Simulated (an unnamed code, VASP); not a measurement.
# Cross-check of HfSeS between VASP and the unnamed code, part 2 of 3

Aim: how closely do two programs agree when they are given the same cell, functional and k mesh? The cell is taken from a series of runs on this material, whose earlier steps may have relaxed, scaled, displaced or heated it; both programs get it as it stands.

VASP 6.6.1 and the unnamed code.

So far: The structure; the unnamed code: zone-centre phonons, LDA, pair 1.

### Step 3. VASP: zone-centre phonons, LDA, pair 1

Level of this step: LDA; plane waves and PAW (Hf_pv, S, Se) (VASP).

The same cell, functional (in two slightly different forms) and mesh now go to VASP, with its own data sets.

Lines of VASP's logs that name or quote its potential files are left out.

The input, INCAR:

```
SYSTEM = HfSeS
PREC = Accurate
ENCUT = 500
EDIFF = 1E-08
NELM = 120
ISMEAR = 0
SIGMA = 0.01
LREAL = .FALSE.
ALGO = Normal
GGA = PW92
NBANDS = 17
LASPH = .TRUE.
LORBIT = 11
LWAVE = .FALSE.
LCHARG = .FALSE.
ISIF = 2
IBRION = 8
GGA_COMPAT = .FALSE.
EFERMI = MIDGAP
NELMDL = -8
KPAR = 2
```

The input, POSCAR:

```
HfSeS
1.0
    3.6914550693      0.0000000000      0.0000000000
   -1.8457275347      3.1968938670      0.0000000000
    0.0000000000      0.0000000000     30.0000000000
Hf S Se
1 1 1
Direct
    0.0000000000      0.0000000000      0.3348370276
    0.3333333333      0.6666666667      0.3797084442
    0.6666666667      0.3333333333      0.2821211949
```

The input, KPOINTS:

```
Automatic mesh
0
Gamma
12 12 1
0 0 0
```

PAW data sets: Hf_pv, S and Se (LDA family, release 64).

Started as:

```
mpirun -np 2 vasp_std
```

Numbers of over 12 decimals in the logs are rounded to 6 here.

The program printed:

```text
[banner, memory and clock lines left out]
running    2 mpi-ranks, on    1 nodes
 distrk:  each k-point on    1 cores,    2 groups
 distr:  one band on    1 cores,    1 groups

 POSCAR found type information on POSCAR HfS Se
 POSCAR found :  3 types and       3 ions
|                                                                             |
|               ----> ADVICE to this user running VASP <----                  |
|                                                                             |
|     You enforced a specific xc type in the INCAR file but a different       |
|     [... a line on the potential file left out ...]
|     I HOPE YOU KNOW WHAT YOU ARE DOING!                                     |
|                                                                             |

 LDA part: xc-table for (Slater(with rela. corr.)+PW92), standard interpolation
 POSCAR, INCAR and KPOINTS ok, starting setup
 FFT: planning ... GRIDC
 FFT: planning ... GRID_SOFT
 FFT: planning ... GRID
 WAVECAR not read
 entering main loop
       N       E                     dE             d eps       ncg     rms          rms(c)
DAV:   1     0.110046960042E+03    0.11005E+03   -0.87866E+03   814   0.873E+02
DAV:   2    -0.104899157549E+02   -0.12054E+03   -0.11759E+03   898   0.162E+02
DAV:   3    -0.251883443407E+02   -0.14698E+02   -0.14654E+02   916   0.568E+01
DAV:   4    -0.254135185652E+02   -0.22517E+00   -0.22468E+00   914   0.877E+00
DAV:   5    -0.254191529512E+02   -0.56344E-02   -0.56306E-02   939   0.128E+00
DAV:   6    -0.254194003240E+02   -0.24737E-03   -0.24728E-03   940   0.271E-01
DAV:   7    -0.254194125215E+02   -0.12198E-04   -0.12196E-04   956   0.570E-02
DAV:   8    -0.254194131233E+02   -0.60180E-06   -0.60169E-06   948   0.125E-02    0.502E+01
DAV:   9    -0.239033846827E+02    0.15160E+01   -0.44587E+00   749   0.977E+00    0.365E+01
DAV:  10    -0.238589674853E+02    0.44417E-01   -0.18096E+00   860   0.758E+00    0.896E+00
DAV:  11    -0.237672156789E+02    0.91752E-01   -0.38283E-01   827   0.352E+00    0.245E+00
DAV:  12    -0.237661284127E+02    0.10873E-02   -0.32921E-02   904   0.108E+00    0.416E-01
DAV:  13    -0.237661758786E+02   -0.47466E-04   -0.31283E-03   887   0.307E-01    0.228E-01
DAV:  14    -0.237662604751E+02   -0.84596E-04   -0.22535E-04   856   0.888E-02    0.146E-01
[...]
DAV:  24    -0.237673266252E+02   -0.37143E-05   -0.63503E-08   773   0.774E-04    0.539E-04
DAV:  25    -0.237673302525E+02   -0.36273E-05   -0.89770E-08   759   0.687E-04    0.763E-04
DAV:  26    -0.237673316994E+02   -0.14470E-05   -0.21338E-08   743   0.342E-04    0.534E-04
DAV:  27    -0.237673324726E+02   -0.77317E-06   -0.10072E-08   692   0.237E-04    0.316E-04
DAV:  28    -0.237673327912E+02   -0.31861E-06   -0.22712E-09   768   0.174E-04    0.209E-04
DAV:  29    -0.237673328714E+02   -0.80188E-07    0.22969E-10   688   0.696E-05    0.995E-05
DAV:  30    -0.237673329022E+02   -0.30791E-07    0.41336E-10   669   0.369E-05    0.435E-05
DAV:  31    -0.237673329114E+02   -0.91936E-08    0.47735E-10   620   0.216E-05
   1 F= -.23767333E+02 E0= -.23767333E+02  d E =0.000000E+00
 Linear response reoptimize wavefunctions to high precision
DAV:   1    -0.237673329134E+02   -0.20204E-08    0.52027E-10   660   0.104E-05
DAV:   2    -0.237673329134E+02   -0.45475E-11    0.52706E-10   458   0.390E-06
 Linear response DOF=           6
 Linear response progress:
  Degree of freedom:   1/  6
       N       E                     dE             d eps       ncg     rms          rms(c)
RMM:   1    -0.217263380182E+00   -0.21726E+00    0.39473E+00  2734   0.122E+01
RMM:   2    -0.220584734338E+00   -0.33214E-02   -0.38806E-02  3878   0.127E+00    0.578E-01
RMM:   3    -0.220196908031E+00    0.38783E-03   -0.18456E-03  5249   0.202E-01    0.219E-01
RMM:   4    -0.219849779955E+00    0.34713E-03   -0.19896E-04  5424   0.723E-02    0.151E-01
RMM:   5    -0.219541933741E+00    0.30785E-03   -0.44080E-05  5448   0.369E-02    0.136E-02
RMM:   6    -0.219518361082E+00    0.23573E-04   -0.50139E-06  5816   0.109E-02    0.618E-03
RMM:   7    -0.219523472867E+00   -0.51118E-05   -0.46730E-07  5514   0.431E-03    0.553E-03
RMM:   8    -0.219521319459E+00    0.21534E-05   -0.16881E-07  5859   0.156E-03    0.258E-03
RMM:   9    -0.219520515011E+00    0.80445E-06    0.41916E-07  6157   0.687E-04    0.364E-04
RMM:  10    -0.219520403829E+00    0.11118E-06    0.24369E-08  6091   0.286E-04    0.638E-05
RMM:  11    -0.219520426584E+00   -0.22755E-07    0.67554E-08  6224   0.148E-04    0.642E-05
RMM:  12    -0.219520354207E+00    0.72377E-07    0.36349E-08  5977   0.866E-05    0.341E-05
RMM:  13    -0.219520348663E+00    0.55441E-08    0.13433E-08  6086   0.567E-05    0.241E-05
 first order change of Fermi-energy  -0.18568E+00
 force on displaced ion       1 direction 1 :  -3.588   0.000  -0.000
 Linear response progress:
  Degree of freedom:   2/  6
       N       E                     dE             d eps       ncg     rms          rms(c)
RMM:   1    -0.271963775824E+00   -0.27196E+00    0.39347E+00   713   0.121E+01
RMM:   2    -0.276369280350E+00   -0.44055E-02   -0.39200E-02  1002   0.127E+00    0.522E-01
RMM:   3    -0.275303379593E+00    0.10659E-02   -0.25979E-03  1304   0.240E-01    0.228E-01
RMM:   4    -0.274865624456E+00    0.43776E-03   -0.29921E-04  1403   0.842E-02    0.169E-01
[...]
Degree of freedom:   3/  6
       N       E                     dE             d eps       ncg     rms          rms(c)
RMM:   1    -0.102641024544E+00   -0.10264E+00    0.36345E-02  6236   0.194E+00
RMM:   2    -0.103120205849E+00   -0.47918E-03   -0.32492E-03  4270   0.343E-01    0.530E-01
RMM:   3    -0.103393789098E+00   -0.27358E-03   -0.49525E-04  4261   0.113E-01    0.309E-01
RMM:   4    -0.103973680809E+00   -0.57989E-03   -0.40616E-04  4332   0.957E-02    0.269E-02
RMM:   5    -0.103791071342E+00    0.18261E-03   -0.29063E-05  4401   0.274E-02    0.142E-02
RMM:   6    -0.103765449128E+00    0.25622E-04   -0.29063E-06  4691   0.839E-03    0.682E-03
RMM:   7    -0.103801783752E+00   -0.36335E-04   -0.12776E-06  4214   0.542E-03    0.252E-03
RMM:   8    -0.103789598901E+00    0.12185E-04   -0.88234E-08  4285   0.166E-03    0.148E-03
RMM:   9    -0.103788271651E+00    0.13272E-05   -0.40214E-08  4745   0.591E-04    0.375E-04
RMM:  10    -0.103785692293E+00    0.25794E-05   -0.31471E-08  4317   0.423E-04    0.879E-05
RMM:  11    -0.103785769183E+00   -0.76890E-07   -0.12129E-07  4764   0.110E-04    0.670E-05
RMM:  12    -0.103785796714E+00   -0.27531E-07    0.20760E-09  4988   0.363E-05    0.494E-05
RMM:  13    -0.103785937051E+00   -0.14034E-06   -0.40919E-09  4518   0.306E-05    0.183E-05
RMM:  14    -0.103785856858E+00    0.80193E-07    0.41289E-08  4476   0.248E-05    0.227E-06
RMM:  15    -0.103785848577E+00    0.82810E-08   -0.21668E-08  4929   0.170E-05    0.976E-07
 first order change of Fermi-energy  -0.45716E-02
 force on displaced ion       2 direction 1 :  -5.244   0.001   0.001
 Linear response progress:
  Degree of freedom:   4/  6
       N       E                     dE             d eps       ncg     rms          rms(c)
RMM:   1    -0.141699964653E+00   -0.14170E+00    0.24738E-02  1595   0.188E+00
RMM:   2    -0.140443976338E+00    0.12560E-02   -0.31352E-03  1082   0.329E-01    0.533E-01
RMM:   3    -0.140403967914E+00    0.40008E-04   -0.63286E-04  1107   0.109E-01    0.293E-01
RMM:   4    -0.140536153079E+00   -0.13219E-03   -0.18695E-04  1163   0.543E-02    0.439E-02
RMM:   5    -0.140487131854E+00    0.49021E-04   -0.96547E-06  1121   0.147E-02    0.185E-02
RMM:   6    -0.140434698136E+00    0.52434E-04   -0.42380E-06  1092   0.816E-03    0.348E-03
RMM:   7    -0.140453223539E+00   -0.18525E-04   -0.65169E-07  1130   0.343E-03    0.285E-03
RMM:   8    -0.140456965200E+00   -0.37417E-05   -0.18360E-07  1159   0.154E-03    0.900E-04
RMM:   9    -0.140450852097E+00    0.61131E-05   -0.36826E-08  1089   0.767E-04    0.892E-04
RMM:  10    -0.140449194713E+00    0.16574E-05   -0.14450E-07  1164   0.949E-04    0.506E-04
RMM:  11    -0.140449598928E+00   -0.40421E-06   -0.44380E-09  1128   0.166E-04    0.318E-04
RMM:  12    -0.140449101716E+00    0.49721E-06   -0.31339E-08  1229   0.344E-04    0.235E-04
RMM:  13    -0.140448520894E+00    0.58082E-06   -0.70980E-08  1227   0.222E-04    0.176E-04
RMM:  14    -0.140448417678E+00    0.10322E-06   -0.84450E-08  1231   0.936E-05    0.902E-05
RMM:  15    -0.140448256422E+00    0.16126E-06    0.23782E-08  1279   0.108E-04    0.253E-05
RMM:  16    -0.140448207705E+00    0.48717E-07   -0.33483E-08  1289   0.745E-05    0.364E-05
RMM:  17    -0.140448226061E+00   -0.18356E-07   -0.16600E-10  1226   0.429E-05    0.240E-05
RMM:  18    -0.140448228568E+00   -0.25070E-08    0.42797E-08  1241   0.322E-05    0.237E-06
 first order change of Fermi-energy  -0.11291E+01
 force on displaced ion       2 direction 3 :  -0.000  -0.000  -9.264
 Linear response progress:
  Degree of freedom:   5/  6
       N       E                     dE             d eps       ncg     rms          rms(c)
RMM:   1    -0.779146504612E-01   -0.77915E-01    0.65618E-02  6240   0.140E+00
RMM:   2    -0.796205281997E-01   -0.17059E-02   -0.22570E-03  4494   0.241E-01    0.358E-01
RMM:   3    -0.797849431261E-01   -0.16441E-03   -0.38754E-04  4384   0.881E-02    0.231E-01
RMM:   4    -0.802408771597E-01   -0.45593E-03   -0.23577E-04  4331   0.766E-02    0.320E-02
RMM:   5    -0.801013543157E-01    0.13952E-03   -0.21150E-05  4258   0.226E-02    0.181E-02
RMM:   6    -0.800906495905E-01    0.10705E-04   -0.23523E-06  4728   0.669E-03    0.965E-03
RMM:   7    -0.801077952392E-01   -0.17146E-04   -0.44479E-07  4291   0.342E-03    0.353E-03
RMM:   8    -0.801047874204E-01    0.30078E-05   -0.47586E-08  4663   0.929E-04    0.245E-03
RMM:   9    -0.801045999857E-01    0.18743E-06   -0.65432E-09  4576   0.312E-04    0.754E-04
RMM:  10    -0.801033905916E-01    0.12094E-05    0.22690E-09  4237   0.394E-04    0.196E-04
RMM:  11    -0.801033086005E-01    0.81991E-07   -0.44956E-08  4716   0.982E-05    0.531E-05
RMM:  12    -0.801033451678E-01   -0.36567E-07   -0.16888E-08  4902   0.414E-05    0.342E-05
RMM:  13    -0.801033823563E-01   -0.37188E-07   -0.12129E-08  4787   0.220E-05    0.924E-06
RMM:  14    -0.801033890486E-01   -0.66922E-08   -0.16650E-09  4600   0.150E-05    0.548E-06
 first order change of Fermi-energy   0.19024E+00
 force on displaced ion       3 direction 1 :  -3.883  -0.000  -0.001
 Linear response progress:
  Degree of freedom:   6/  6
       N       E                     dE             d eps       ncg     rms          rms(c)
RMM:   1    -0.119393988119E+00   -0.11939E+00    0.68644E-02  1587   0.140E+00
RMM:   2    -0.119315362127E+00    0.78626E-04   -0.22096E-03  1129   0.231E-01    0.495E-01
RMM:   3    -0.119224490630E+00    0.90871E-04   -0.31734E-04  1134   0.810E-02    0.305E-01
RMM:   4    -0.119320480243E+00   -0.95990E-04   -0.14051E-04  1127   0.500E-02    0.246E-02
RMM:   5    -0.119289671413E+00    0.30809E-04   -0.50177E-06  1126   0.110E-02    0.167E-02
RMM:   6    -0.119253481845E+00    0.36190E-04   -0.35112E-06  1105   0.716E-03    0.397E-03
RMM:   7    -0.119261547609E+00   -0.80658E-05   -0.23699E-07  1114   0.213E-03    0.392E-03
RMM:   8    -0.119262889619E+00   -0.13420E-05   -0.51067E-08  1187   0.821E-04    0.268E-03
RMM:   9    -0.119261279377E+00    0.16102E-05   -0.22278E-08  1119   0.580E-04    0.828E-04
RMM:  10    -0.119261969805E+00   -0.69043E-06   -0.12966E-08  1107   0.283E-04    0.233E-04
RMM:  11    -0.119262153823E+00   -0.18402E-06    0.61065E-10  1174   0.114E-04    0.223E-04
RMM:  12    -0.119262620484E+00   -0.46666E-06   -0.15978E-08  1237   0.305E-04    0.199E-04
RMM:  13    -0.119262616610E+00    0.38737E-08    0.73323E-08  1191   0.643E-05    0.168E-04
 first order change of Fermi-energy  -0.56118E+00
 force on displaced ion       3 direction 3 :   0.000  -0.000  -9.781
 Linear response finished
```

Parts of OUTCAR (step 3):

```text
ion  position               nearest neighbor table
   1  0.000  0.000  0.335-   2 2.52   2 2.52   2 2.52   3 2.65   3 2.65   3 2.65
   2  0.333  0.667  0.380-   1 2.52   1 2.52   1 2.52
   3  0.667  0.333  0.282-   1 2.65   1 2.65   1 2.65

  LATTYP: Found a hexagonal cell.
 ALAT       =     3.6914550693
 C/A-ratio  =     8.1268766480

 Subroutine GETGRP returns: Found  6 space group operations
 (whereof  6 operations were pure point group operations)

The static configuration has the point symmetry C_3v.

 Found     19 irreducible k-points:

   k-points           NKPTS =     19   k-points in BZ     NKDIM =     19   number of bands    NBANDS=     17

   dimension x,y,z NGX =    28 NGY =   28 NGZ =  224
   dimension x,y,z NGXF=    56 NGYF=   56 NGZF=  448

   ENCUT  =  500.0 eV  36.75 Ry    6.06 a.u.   6.73  6.73 54.70*2*pi/ulx,y,z

   NELECT =      22.0000    total number of electrons

 k-points in reciprocal lattice and weights: Automatic mesh
   0.00000000  0.00000000  0.00000000       0.007
   0.08333333 -0.00000000  0.00000000       0.042
   0.16666667  0.00000000  0.00000000       0.042
   0.25000000  0.00000000  0.00000000       0.042
   0.33333333  0.00000000  0.00000000       0.042
   0.41666667  0.00000000  0.00000000       0.042
   0.50000000  0.00000000  0.00000000       0.021
   0.08333333  0.08333333  0.00000000       0.042
   0.16666667  0.08333333  0.00000000       0.083
[...]
0.33333333  0.25000000  0.00000000       0.083
   0.33333333  0.33333333  0.00000000       0.014

 average (electrostatic) potential at core
       1 -47.1345       2 -95.5134       3 -67.5442

  Total       -1.3945745     -1.3945745     -0.1075285      0.0000000      0.0000000     -0.0000000
  in kB       -6.3111027     -6.3111027     -0.4866169      0.0000000      0.0000000     -0.0000000
  external PRESSURE =      -4.3696074 kB  Pullay stress =       0.0000000 kB

  energy-cutoff  :      500.00
  volume of cell :      354.04
      direct lattice vectors                 reciprocal lattice vectors
     3.691455069  0.000000000  0.000000000     0.270895888  0.156401814  0.000000000
    -1.845727535  3.196893867  0.000000000     0.000000000  0.312803628  0.000000000
     0.000000000  0.000000000 30.000000000     0.000000000  0.000000000  0.033333333

 POSITION                                       TOTAL-FORCE (eV/Angst)
 -----------------------------------------------------------------------------------
      0.00000      0.00000     10.04511         0.000000     -0.000000      0.019830
     -0.00000      2.13126     11.39125        -0.000000     -0.000000     -0.042628
      1.84573      1.06563      8.46364         0.000000      0.000000      0.022797
 -----------------------------------------------------------------------------------
    total drift:                               -0.000000      0.000000      0.000090

 Eigenvectors and eigenvalues of the dynamical matrix
 ----------------------------------------------------

   1 f  =    8.980657 THz    56.427130 2PiTHz  299.562461 cm-1    37.140995 meV
             X         Y         Z           dx          dy          dz
      0.000000  0.000000 10.045111     0.000000    0.000000    0.371719
     -0.000000  2.131263 11.391253     0.000000   -0.000000   -0.927790
      1.845728  1.065631  8.463636    -0.000000    0.000000    0.032107

   2 f  =    6.814132 THz    42.814457 2PiTHz  227.294990 cm-1    28.180974 meV
             X         Y         Z           dx          dy          dz
      0.000000  0.000000 10.045111    -0.055580    0.148337   -0.000000
     -0.000000  2.131263 11.391253     0.323962   -0.864616    0.000000
      1.845728  1.065631  8.463636    -0.122751    0.327608    0.000000

   3 f  =    6.814132 THz    42.814457 2PiTHz  227.294990 cm-1    28.180974 meV
             X         Y         Z           dx          dy          dz
      0.000000  0.000000 10.045111     0.148337    0.055580    0.000000
     -0.000000  2.131263 11.391253    -0.864616   -0.323962   -0.000000
      1.845728  1.065631  8.463636     0.327608    0.122751   -0.000000

   4 f  =    6.446963 THz    40.507463 2PiTHz  215.047535 cm-1    26.662484 meV
             X         Y         Z           dx          dy          dz
      0.000000  0.000000 10.045111     0.000000    0.000000    0.495094
     -0.000000  2.131263 11.391253     0.000000   -0.000000    0.168866
      1.845728  1.065631  8.463636    -0.000000   -0.000000   -0.852271

   5 f  =    3.235560 THz    20.329623 2PiTHz  107.926665 cm-1    13.381195 meV
             X         Y         Z           dx          dy          dz
      0.000000  0.000000 10.045111     0.209955   -0.560334   -0.000000
     -0.000000  2.131263 11.391253    -0.067393    0.179861   -0.000000
      1.845728  1.065631  8.463636    -0.272928    0.728398   -0.000000

   6 f  =    3.235560 THz    20.329623 2PiTHz  107.926665 cm-1    13.381195 meV
             X         Y         Z           dx          dy          dz
      0.000000  0.000000 10.045111    -0.560334   -0.209955   -0.000000
     -0.000000  2.131263 11.391253     0.179861    0.067393   -0.000000
      1.845728  1.065631  8.463636     0.728398    0.272928   -0.000000

   7 f/i=    0.001548 THz     0.009725 2PiTHz    0.051631 cm-1     0.006401 meV
             X         Y         Z           dx          dy          dz
      0.000000  0.000000 10.045111     0.000000    0.000000   -0.785306
     -0.000000  2.131263 11.391253     0.000000    0.000000   -0.332702
      1.845728  1.065631  8.463636     0.000000    0.000000   -0.522114

   8 f/i=    0.001678 THz     0.010546 2PiTHz    0.055986 cm-1     0.006941 meV
             X         Y         Z           dx          dy          dz
      0.000000  0.000000 10.045111     0.434691    0.654137    0.000000
     -0.000000  2.131263 11.391253     0.184060    0.276980    0.000000
      1.845728  1.065631  8.463636     0.288945    0.434814    0.000000

   9 f/i=    0.001678 THz     0.010546 2PiTHz    0.055986 cm-1     0.006941 meV
             X         Y         Z           dx          dy          dz
      0.000000  0.000000 10.045111     0.654137   -0.434691   -0.000000
     -0.000000  2.131263 11.391253     0.276980   -0.184060   -0.000000
      1.845728  1.065631  8.463636     0.434814   -0.288945   -0.000000

 ELASTIC MODULI CONTR FROM IONIC RELAXATION (kBar)
 Direction    XX          YY          ZZ          XY          YZ          ZX
 --------------------------------------------------------------------------------
 XX         -94.2426    -62.0108   -129.9867      0.0000     48.0913     -0.0000
 YY         -62.0108    -94.2426   -129.9867      0.0000    -48.0913      0.0000
 ZZ        -129.9867   -129.9867   -220.1223      0.0000      0.0000      0.0000
 XY           0.0000      0.0000      0.0000    -16.1159      0.0000     44.3880
 YZ          48.0913    -48.0913      0.0000      0.0000   -148.1672      0.0000
 ZX          -0.0000      0.0000      0.0000     44.3880      0.0000   -124.7520
 --------------------------------------------------------------------------------
```

The gap is read on the k-mesh alone, so it is an upper bound where the band edges lie off the mesh. Energies printed during the response cycles are not total energies of the cell. Harder data sets than Hf_pv exist (the GW ones), and pressures, volumes and forces can shift noticeably with them.

### Step 4. Side by side

Known differences besides the potentials themselves: fixed occupations in the unnamed code, narrow Gaussian smearing in VASP; the unnamed code cuts the interaction across the vacuum, VASP repeats the sheet without a dipole correction; the data sets hold 48 valence electrons in the unnamed code (on its PAW soft_1 files) and 22 in VASP; the cutoff is 420 eV in the unnamed code and 500 eV in VASP; VASP's log shows a relativistic correction to its local exchange, the unnamed code's none. Total energies have different zeros and are not compared.

Both answers:

| quantity | unnamed code | VASP | difference |
| --- | --- | --- | --- |
| optical mode 1 to 2 (cm⁻¹) | 108.6 | 107.9 | +0.61 % |
| optical mode 3 (cm⁻¹) | 215.0 | 215.0 | -0.01 % |
| optical mode 4 to 5 (cm⁻¹) | 227.8 | 227.3 | +0.23 % |
| optical mode 6 (cm⁻¹) | 299.3 | 299.6 | -0.08 % |

Modes are paired by rising frequency, not by their patterns, so a pair may set unlike modes beside each other; they are those without the splitting of longitudinal modes. Where the cell holds vacuum, a pressure given here is an average over it and none of the material.

[end of part 2 of 3]

[Lines on the potential files, build, host, timing and source positions are cut from VASP's logs without a mark.]

[Logs are printed without paths, hosts, clocks, repeated set-up lines and the standing remarks that a program may print on its own settings, such as how far it seeks lower states.]

[Hosts, paths, dates, database ids (printed as entryN), source tags and the programs' standing remarks are cut or masked in the printed files.]

[VASP runs that did not converge can be left out without a line of their own.]
